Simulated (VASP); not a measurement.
## LaScN2 (ordered alloy on wurtzite lattice): gaps by functional in VASP

```
Sc La N
1.0
     3.81986    0.00000    0.00000
    -1.90993    3.30810    0.00000
     0.00000    0.00000    5.71957
Sc La N
1 1 2
Direct
  0.33333 0.66667 0.99611
  0.66667 0.33333 0.47649
  0.33333 0.66667 0.35227
  0.66667 0.33333 0.92513
```

All runs share this cell. Band v is the last that the valence electrons fill when counted band by band, and c is the next. A negative gap between them is a band overlap, as in a metal.

**Question.** Rank these levels of theory by the band gap that they give, smallest first.
A. LDA
B. PBE
C. PBEsol

**Answer.** A (1.89 eV), C (1.92 eV), B (2.00 eV).

Run times: 3 timed runs behind this (inputs of 4 atoms) took 70 to 71 s of wall time each, on one MPI rank of Intel Xeon 6975P-C. The hosts were shared, so the times are rough.
